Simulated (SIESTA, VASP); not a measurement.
VASP ran on this input.

KPOINTS:
```
Automatic mesh
0
Gamma
8 8 6
0 0 0
```

**POSCAR**
```
YB2
1.0
  3.3008400000   0.0000000000   0.0000000000
 -1.6504200000   2.8586110000   0.0000000000
  0.0000000000   0.0000000000   3.8625000000
Y B
1 2
direct
  0.0000000000   0.0000000000   0.0000000000
  0.3333330000   0.6666670000   0.5000000000
  0.6666670000   0.3333330000   0.5000000000
```

INCAR:
```
! general
SYSTEM =YB2
PREC   =Accurate
ENCUT  =400
LREAL  =.False.
LASPH  =.True.   ! aspherical one-centre terms

! electronic loop
EDIFF  =1E-6
NELM   =100
ALGO   =Normal
LMAXMIX=4   ! l cut-off of mixed one-centre charges

! smearing
ISMEAR =-1
SIGMA  =0.1

! functional
GGA    =PS   ! PBEsol

! ions
IBRION =2   ! conjugate gradients
NSW    =50   ! most ionic steps
ISIF   =3   ! ions, shape and volume
EDIFFG =-0.01

! output
LWAVE  =.False.
LCHARG =.False.
```

POTCAR, in this order: Y_sv B (PBE.64 set). Program: vasp_std.

Question: Translate it to SIESTA.

Answer: One input that does it (GGA PBEsol, numerical atomic orbitals DZP, PseudoDojo PBEsol standard norm-conserving potentials (rewritten from UPF to PSML)):
```
# files in the folder: Y.psml B.psml (PseudoDojo PBEsol standard)
SystemName  YB2
SystemLabel YB2

NumberOfAtoms                3
NumberOfSpecies              2
%block ChemicalSpeciesLabel
  1 39 Y
  2 5 B
%endblock ChemicalSpeciesLabel
LatticeConstant              1.0 Bohr
%block LatticeVectors
     6.237683581    0.000000000    0.000000000
    -3.118841791    5.401991887    0.000000000
     0.000000000    0.000000000    7.299067156
%endblock LatticeVectors
AtomicCoordinatesFormat      Ang
%block AtomicCoordinatesAndAtomicSpecies
     0.000000000    0.000000000    0.000000000  1
    -0.000001650    1.905741620    1.931250000  2
     1.650421650    0.952869380    1.931250000  2
%endblock AtomicCoordinatesAndAtomicSpecies

XC.functional                GGA
XC.authors                   PBEsol
PAO.BasisSize                DZP
PAO.EnergyShift              0.01 Ry
MeshCutoff                   400 Ry
%block kgrid.MonkhorstPack
    8   0   0  0.0
    0   8   0  0.0
    0   0   6  0.0
%endblock kgrid.MonkhorstPack
OccupationFunction           FD
ElectronicTemperature        1160.45 K

MaxSCFIterations             150
SCF.Mixer.Method             Broyden
SCF.Mixer.Weight             0.25
SCF.Mixer.History            8
SCF.DM.Tolerance             1.0E-04
Diag.ParallelOverK           true
MD.TypeOfRun                 Broyden
MD.Steps                     40
MD.MaxForceTol               0.02 eV/Ang
MD.VariableCell              true
MD.MaxStressTol              0.05 GPa
WriteForces                  true
Charge.Mulliken              end
```
Both inputs were run and reached self-consistency, which says nothing on mesh or cut-off. Potentials, basis and cut-offs are each code's own, so they don't translate, and total energies aren't comparable.

The structure comes from a computed database's YB2 entry (P6/mmm); how it stands against other phases isn't given here.
